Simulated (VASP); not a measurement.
# AlN: excitons from the Bethe-Salpeter equation, part 2 of 5

Wanted: the lowest vertical excitons of AlN and its absorption. The cell is of the wurtzite type, one of the forms listed for this formula. The start is a cell from a database of measured crystal structures.

VASP 6.6.1, plane waves and PAW; the level of theory is named at each step.

So far. Step 2 (Relaxation): At LDA, with these data sets, the largest force is down to 5.8e-4 eV/Å.

The database entry behind the starting cell differs from later determinations by our own check (inner coordinate u about 0.002 short), so it need not match the best structure at ambient conditions.

**3. Ground state**

This step: LDA; plane waves and PAW (Al_GW, N_GW) (VASP 6.6.1).

The orbitals come from a self-consistent LDA run with a tight EDIFF and a narrow smearing. KPOINTS_OPT adds the bands along a path, which shows whether the mesh holds the band edges.

INCAR

```
SYSTEM = AlN
PREC = Accurate
ENCUT = 450
EDIFF = 1E-08
NELM = 100
ISMEAR = 0
SIGMA = 0.01
LREAL = .FALSE.
ALGO = Normal
GGA = CA
NBANDS = 14
LORBIT = 11
LWAVE = .TRUE.
LCHARG = .FALSE.
KPAR = 8
```

POSCAR

```
AlN
1.0
    3.1130000000      0.0000000000      0.0000000000
   -1.5565000000      2.6959370820      0.0000000000
    0.0000000000      0.0000000000      4.9810000000
Al N
2 2
Direct
    0.6666666667      0.3333333333      0.4990517037
    0.3333333333      0.6666666667      0.9990517037
    0.6666666667      0.3333333333      0.8809482963
    0.3333333333      0.6666666667      0.3809482963
```

KPOINTS

```
Automatic mesh
0
Gamma
6 6 6
0 0 0
```

KPOINTS_OPT

```
Line mode
12
Line-mode
Reciprocal
  0.00000000   0.00000000   0.00000000 GAMMA
  0.50000000   0.00000000   0.00000000 M

  0.50000000   0.00000000   0.00000000 M
  0.33333333   0.33333333   0.00000000 K

  0.33333333   0.33333333   0.00000000 K
  0.00000000   0.00000000   0.00000000 GAMMA

  0.00000000   0.00000000   0.00000000 GAMMA
  0.00000000   0.00000000   0.50000000 A

  0.00000000   0.00000000   0.50000000 A
  0.50000000   0.00000000   0.50000000 L

  0.50000000   0.00000000   0.50000000 L
  0.33333333   0.33333333   0.50000000 H

  0.33333333   0.33333333   0.50000000 H
  0.00000000   0.00000000   0.50000000 A

  0.50000000   0.00000000   0.50000000 L
  0.50000000   0.00000000   0.00000000 M

  0.33333333   0.33333333   0.00000000 K
  0.33333333   0.33333333   0.50000000 H
```

The projector-augmented-wave data sets are Al_GW and N_GW (LDA family, release 64).

On the command line:

```sh
mpirun -np 8 vasp_std
```

The log of the run:

```text
[banner, memory and clock lines left out]
running    8 mpi-ranks, on    1 nodes
 distrk:  each k-point on    1 cores,    8 groups
 distr:  one band on    1 cores,    1 groups

 POSCAR found type information on POSCAR AlN
 POSCAR found :  2 types and       4 ions
 [... a notice as in an earlier step ...]

 LDA part: xc-table for (Slater(with rela. corr.)+CA(PZ))
 , standard interpolation
 POSCAR, INCAR and KPOINTS ok, starting setup
 FFT: planning ... GRIDC
 FFT: planning ... GRID_SOFT
 FFT: planning ... GRID
 WAVECAR not read
 entering main loop
       N       E                     dE             d eps       ncg     rms          rms(c)
DAV:   1     0.542803810590E+02    0.54280E+02   -0.68676E+03   784   0.922E+02
DAV:   2    -0.337844635693E+02   -0.88065E+02   -0.78902E+02  1250   0.260E+02
DAV:   3    -0.377747292431E+02   -0.39903E+01   -0.39647E+01  1078   0.492E+01
DAV:   4    -0.378263241063E+02   -0.51595E-01   -0.51579E-01   960   0.736E+00
DAV:   5    -0.378278046504E+02   -0.14805E-02   -0.14804E-02  1072   0.109E+00    0.122E+01
DAV:   6    -0.329816585260E+02    0.48461E+01   -0.13739E+01  1182   0.362E+01    0.304E+00
DAV:   7    -0.329299672421E+02    0.51691E-01   -0.66312E-01   898   0.544E+00    0.209E+00
DAV:   8    -0.328776338095E+02    0.52333E-01   -0.14777E-01   970   0.568E+00    0.665E-01
DAV:   9    -0.328696671672E+02    0.79666E-02   -0.35084E-02  1246   0.201E+00    0.101E-01
DAV:  10    -0.328697013537E+02   -0.34187E-04   -0.90720E-04   970   0.268E-01    0.556E-02
DAV:  11    -0.328696675325E+02    0.33821E-04   -0.13397E-04  1264   0.130E-01    0.811E-03
DAV:  12    -0.328696674989E+02    0.33582E-07   -0.92219E-07   970   0.896E-03    0.567E-03
DAV:  13    -0.328696667885E+02    0.71041E-06   -0.23820E-06  1284   0.161E-02    0.137E-04
DAV:  14    -0.328696667693E+02    0.19182E-07   -0.53346E-08   976   0.182E-03    0.111E-04
DAV:  15    -0.328696667656E+02    0.36804E-08   -0.64039E-10   764   0.261E-04
   1 F= -.32869667E+02 E0= -.32869667E+02  d E =-.103737E-18
 Start KPOINTS_OPT (optional k-point list driver)
k-point batch [1-28\108]
       N       E                     dE             ncg
DAV:   1     0.194472442619E+04   -0.11708E+05      784
DAV:   2    -0.175303969261E+02   -0.19623E+04     1168
DAV:   3    -0.116153425390E+03   -0.98623E+02     1066
DAV:   4    -0.117850714058E+03   -0.16973E+01      986
DAV:   5    -0.117907332856E+03   -0.56619E-01     1100
DAV:   6    -0.117910217693E+03   -0.28848E-02     1106
DAV:   7    -0.117910301041E+03   -0.83349E-04     1118
DAV:   8    -0.117910304173E+03   -0.31320E-05     1058
DAV:   9    -0.117910304346E+03   -0.17223E-06      942
DAV:  10    -0.117910304353E+03   -0.72170E-08      770
[...]
k-point batch [85-108\108]
       N       E                     dE             ncg
DAV:   1     0.237695272752E+04   -0.13573E+05      672
DAV:   2     0.784720859546E+03   -0.15922E+04      952
DAV:   3     0.694289339290E+03   -0.90432E+02      954
DAV:   4     0.692633370788E+03   -0.16560E+01      800
DAV:   5     0.692578426741E+03   -0.54944E-01      962
DAV:   6     0.692575668879E+03   -0.27579E-02      880
DAV:   7     0.692575541287E+03   -0.12759E-03      996
DAV:   8     0.692575537427E+03   -0.38602E-05      908
DAV:   9     0.692575537255E+03   -0.17186E-06      832
DAV:  10     0.692575537244E+03   -0.11572E-07      698
DAV:  11     0.692575537241E+03   -0.20798E-08      768
 writing wavefunctions
```

Run time: 11 s. Hardware: 8 MPI ranks of AMD EPYC 7R43, shared host; peak memory 1.1 GiB; 81 s of CPU time.

From OUTCAR (step 3):

```text
 Found     28 irreducible k-points:

   k-points           NKPTS =     28   k-points in BZ     NKDIM =     28   number of bands    NBANDS=     14

   dimension x,y,z NGX =    24 NGY =   24 NGZ =   36
   dimension x,y,z NGXF=    48 NGYF=   48 NGZF=   72

   ENCUT  =  450.0 eV  33.07 Ry    5.75 a.u.   5.38  5.38  8.62*2*pi/ulx,y,z

   NELECT =      16.0000    total number of electrons

 E-fermi :   5.0805

 k-point     1 :       0.0000    0.0000    0.0000
  band No.  band energies     occupation
    ...
      4       4.1393      2.00000
      5       4.1393      2.00000
      6       4.7997      2.00000
      7       4.7997      2.00000
      8       5.0229      2.00000
      9       9.2322      0.00000
     10      11.5403      0.00000
     11      15.4875      0.00000
     12      15.9438      0.00000
     13      15.9438      0.00000
    ...

 k-point     2 :       0.1667    0.0000    0.0000
  band No.  band energies     occupation
    ...
      4       2.7113      2.00000
      5       3.5171      2.00000
      6       3.7444      2.00000
      7       4.7187      2.00000
      8       4.8463      2.00000
      9      10.4744      0.00000
     10      12.5829      0.00000
     11      14.0584      0.00000
     12      14.6134      0.00000
     13      16.8672      0.00000
    ...

  Total       -1.7002221     -1.7002221     -1.5962327      0.0000000      0.0000000      0.0000000
  in kB      -65.1644641    -65.1644641    -61.1788594      0.0000000      0.0000000      0.0000000
  external PRESSURE =     -63.8359292 kB  Pullay stress =       0.0000000 kB

  energy-cutoff  :      450.00
  volume of cell :       41.80
      direct lattice vectors                 reciprocal lattice vectors
     3.113000000  0.000000000  0.000000000     0.321233537  0.185464269  0.000000000
    -1.556500000  2.695937082  0.000000000     0.000000000  0.370928538  0.000000000
     0.000000000  0.000000000  4.981000000     0.000000000  0.000000000  0.200762899

 POSITION                                       TOTAL-FORCE (eV/Angst)
 -----------------------------------------------------------------------------------
      1.55650      0.89865      2.48578         0.000000      0.000000      0.000847
     -0.00000      1.79729      4.97628        -0.000000     -0.000000      0.000847
      1.55650      0.89865      4.38800         0.000000      0.000000     -0.000847
     -0.00000      1.79729      1.89750        -0.000000     -0.000000     -0.000847
 -----------------------------------------------------------------------------------
    total drift:                               -0.000000     -0.000000     -0.000317

  FREE ENERGIE OF THE ION-ELECTRON SYSTEM (eV)
  ---------------------------------------------------
  free  energy   TOTEN  =       -32.8696667656 eV

  energy  without entropy=      -32.8696667656  energy(sigma->0) =      -32.86966677

 total charge
# of ion       s       p       d       tot
------------------------------------------
    1        0.442   0.561   0.215   1.217
    2        0.442   0.561   0.215   1.217
    3        1.181   2.561   0.000   3.742
    4        1.181   2.561   0.000   3.742
--------------------------------------------------
tot          3.246   6.244   0.429   9.919

[... 3 parts as in an earlier step ...]

[... 7 further parts left out ...]
```

This step gave:

```
free energy (TOTEN)               : -32.87 eV
Fermi energy                      : 5.080 eV
pressure                          : -6.384 GPa
least gap on mesh and path        : 4.209 eV
least direct gap on mesh and path : 4.209 eV
```

The highest empty bands on the path are converged less tightly, to about 0.1 eV. Electronic bands along the path, in eV, zero at the valence-band top; v1 is the highest filled band, c1 the lowest empty one:

```tsv
point	v4	v3	v2	v1	c1	c2	c3	c4
Γ	-0.88	-0.22	-0.22	0.00	4.21	6.52	10.46	10.92
0.55 of the way	-2.73	-1.68	-0.55	-0.47	6.18	7.23	7.82	10.00
M	-3.39	-2.12	-1.81	-0.71	5.64	5.68	8.06	10.12
0.55 of the way	-3.18	-3.08	-1.93	-1.67	5.31	7.17	8.83	9.87
K	-3.83	-2.49	-2.42	-2.42	4.90	8.21	9.52	9.52
0.55 of the way	-3.09	-1.54	-0.78	-0.49	6.51	7.69	8.49	8.74
Γ	-0.88	-0.22	-0.22	0.00	4.21	6.52	10.46	10.92
0.55 of the way	-0.77	-0.77	-0.34	-0.34	5.28	6.66	10.08	10.90
A	-0.56	-0.56	-0.56	-0.56	6.40	6.40	10.13	10.13
0.55 of the way	-1.64	-1.64	-1.13	-1.13	6.24	6.24	9.38	9.38
L	-1.49	-1.49	-1.38	-1.38	5.18	5.18	9.06	9.06
0.55 of the way	-2.94	-2.94	-0.92	-0.92	6.16	6.16	8.93	8.93
H	-3.92	-3.92	-0.81	-0.81	7.28	7.28	7.68	7.68
0.55 of the way	-1.73	-1.73	-1.21	-1.21	6.69	6.69	9.24	9.24
A	-0.56	-0.56	-0.56	-0.56	6.40	6.40	10.13	10.13
jump to L	-1.49	-1.49	-1.38	-1.38	5.18	5.18	9.06	9.06
0.55 of the way	-2.71	-1.98	-1.28	-0.92	5.00	5.74	9.16	9.27
M	-3.39	-2.12	-1.81	-0.71	5.64	5.68	8.06	10.12
jump to K	-3.83	-2.49	-2.42	-2.42	4.90	8.21	9.52	9.52
0.45 of the way	-4.42	-2.91	-1.61	-1.61	5.61	8.10	8.64	8.64
H	-3.92	-3.92	-0.81	-0.81	7.28	7.28	7.68	7.68
```

Of the projections kept (Al, N), the largest for each band there; the rest of the weight can lie on other orbitals:

```tsv
point	v4	v3	v2	v1	c1	c2	c3	c4
Γ	N 0.80	N 0.85	N 0.85	N 0.86	N 0.73	Al 0.69	N 0.85	Al 0.99
M	N 0.67	N 0.75	N 0.74	N 0.82	Al 0.85	Al 0.55	Al 0.52	N 0.73
K	N 0.60	N 0.75	N 0.71	N 0.71	Al 0.96	N 0.73	N 0.63	N 0.63
Γ	N 0.80	N 0.85	N 0.85	N 0.86	N 0.73	Al 0.69	N 0.85	Al 0.99
A	N 0.83	N 0.83	N 0.83	N 0.83	N 0.67	N 0.67	Al 0.64	Al 0.64
L	N 0.77	N 0.77	N 0.79	N 0.79	Al 0.66	Al 0.66	Al 0.91	Al 0.91
```

The electronic bands as a text plot (rows in eV, shown from -6.1 to 7.7 only):

```
    7.4 |  +++     +    +   +                  +                +
    6.8 |++              +   + +++  +++       + +   +++         +
    6.3 |   +++   +     + +   +   ++   +     +   +++   ++      +
    5.7 |      ++++        +     +      +   +            ++++ +
    5.1 |  +       +++++    +   +        +++             +++ +
    4.5 |++                  + +
    4.0 |                     +
    3.4 |
    2.8 |
    2.2 |
    1.7 |
    1.1 |
    0.5 |
    0.0 |***               ******
   -0.6 |** ******       *************       ****     ***  **   *
   -1.2 |***  **  *     ** ***  *    ********    ******  **    *
   -1.8 |  *********   * ** *    *    *** **       ***   **** *
   -2.3 |   *   **  *****  *                *     *       ****
   -2.9 |   **    *** *   **      *              *         *  *
   -3.5 |     * ***   ** *        ****       ** *    ****   *  **
   -4.1 |    ************             **       *    *       **  *
   -4.6 |     *      *** *       *             *  **       * ****
   -5.2 |   ** ** ***     **    *       **   ** **       **
   -5.8 |***     *          ****          ***            ****
         Γ      M    K        Γ   A       L    H       A|L M|K  H
```

The cell has a gap of 4.21 eV on mesh and path and a pressure of -6.4 GPa, which holds the misfit of the given cell and coordinates with this functional, and any error of cutoff, mesh and data sets.

**4. Empty bands**

The next step needs empty bands that the ground-state run didn't converge, so the Hamiltonian is diagonalised exactly for NBANDS bands, in a single step. LOPTICS writes the k-derivatives of the orbitals (WAVEDER), which give the long-wavelength limit of the screening.

INCAR

```
SYSTEM = AlN
PREC = Accurate
ENCUT = 450
ISMEAR = 0
SIGMA = 0.01
LREAL = .FALSE.
GGA = CA
NBANDS = 96
ALGO = Exact
NELM = 1
LWAVE = .TRUE.
LCHARG = .FALSE.
LOPTICS = .TRUE.
NEDOS = 1000
CSHIFT = 0.1
```

POSCAR is that of step 3.

KPOINTS is that of step 3.

On the command line:

```sh
mpirun -np 8 vasp_std
```

The log of the run:

```text
[banner, memory and clock lines left out]
running    8 mpi-ranks, on    1 nodes
 distrk:  each k-point on    8 cores,    1 groups
 distr:  one band on    1 cores,    8 groups

 POSCAR found type information on POSCAR AlN
 POSCAR found :  2 types and       4 ions
 [... a notice as in an earlier step ...]

 LDA part: xc-table for (Slater(with rela. corr.)+CA(PZ))
 , standard interpolation
 found WAVECAR, reading the header
  number of bands has changed, file:    14 present:    96
  trying to continue reading WAVECAR, but it might fail
 POSCAR, INCAR and KPOINTS ok, starting setup
 FFT: planning ... GRIDC
 FFT: planning ... GRID_SOFT
 FFT: planning ... GRID
 reading WAVECAR
 random initialization beyond band           14
 the WAVECAR file was read successfully
 initial charge from wavefunction
 entering main loop
       N       E                     dE             d eps       ncg     rms          rms(c)
DIA:   1    -0.328696667656E+02   -0.32870E+02    0.00000E+00     0   0.000E+00
   1 F= -.32869667E+02 E0= -.32869667E+02  d E =-.814728E-52
 writing wavefunctions
 optical routines
 imaginary and real dielectric function
 recalculating local potential from charge density
 direction            1
 direction            2
 direction            3
```

Run time: 17 s. Hardware: 8 MPI ranks; peak memory 1.3 GiB; 2.2 min of CPU time.

OUTCAR, selected parts (step 4):

```text
 Found     28 irreducible k-points:

   k-points           NKPTS =     28   k-points in BZ     NKDIM =     28   number of bands    NBANDS=     96

   NELECT =      16.0000    total number of electrons

 E-fermi :   5.1275

 k-point     4 :       0.5000    0.0000    0.0000
  band No.  band energies     occupation
    ...
      4       0.8157      2.00000
      5       1.6363      2.00000
      6       2.9002      2.00000
      7       3.2112      2.00000
      8       4.3159      2.00000
      9      10.6646      0.00000
     10      10.7011      0.00000
     11      13.0813      0.00000
     12      15.1469      0.00000
     13      15.7362      0.00000
    ...

  Total       -1.7005078     -1.7005078     -1.5965027      0.0000000      0.0000000     -0.0000000
  in kB      -65.1754151    -65.1754151    -61.1892069      0.0000000      0.0000000     -0.0000000
  external PRESSURE =     -63.8466790 kB  Pullay stress =       0.0000000 kB

 POSITION                                       TOTAL-FORCE (eV/Angst)
 -----------------------------------------------------------------------------------
      1.55650      0.89865      2.48578        -0.000000     -0.000000      0.000842
     -0.00000      1.79729      4.97628         0.000000      0.000000      0.000842
      1.55650      0.89865      4.38800        -0.000000      0.000000     -0.000842
     -0.00000      1.79729      1.89750         0.000000      0.000000     -0.000842
 -----------------------------------------------------------------------------------
    total drift:                               -0.000000     -0.000000     -0.000301

 plasma frequency squared (from intraband transitions) (eV^2)
  --------------------------------------------------------------------------------------
       0.000       0.000       0.000
       0.000       0.000       0.000
       0.000       0.000       0.000

[... 16 parts as in an earlier step ...]
```

The gap is read on the k-mesh alone, so it is an upper bound where the band edges lie off the mesh.

A gap read on the k-mesh alone can miss the band edges.

This step gave:

```yaml
gap_on_the_k_mesh: 4.209 eV
least_direct_gap_on_the_k_mesh: 4.209 eV
```

WAVECAR now holds 96 bands for 16 electrons. Its independent-particle dielectric tensor has xx, yy, zz = 4.7, 4.7, 4.9 on this mesh, which isn't tested for convergence in mesh or bands and lacks local fields.

(Continued in part 3 of 5.)

[Lines on the potential files, build, host, timing and source positions are cut from VASP's logs without a mark.]

[Logs are printed without paths, hosts, clocks, repeated set-up lines and the standing remarks that a program may print on its own settings, such as how far it seeks lower states.]

[Hosts, paths, dates, database ids (printed as entryN), source tags and the programs' standing remarks are cut or masked in the printed files.]

[Pressures printed for these runs are not shown converged in the cutoff: they can be off by several GPa and have the wrong sign.]

[In band tables of VASP the shares of atoms and orbitals are scaled to a sum of 1 inside the atoms' spheres.]
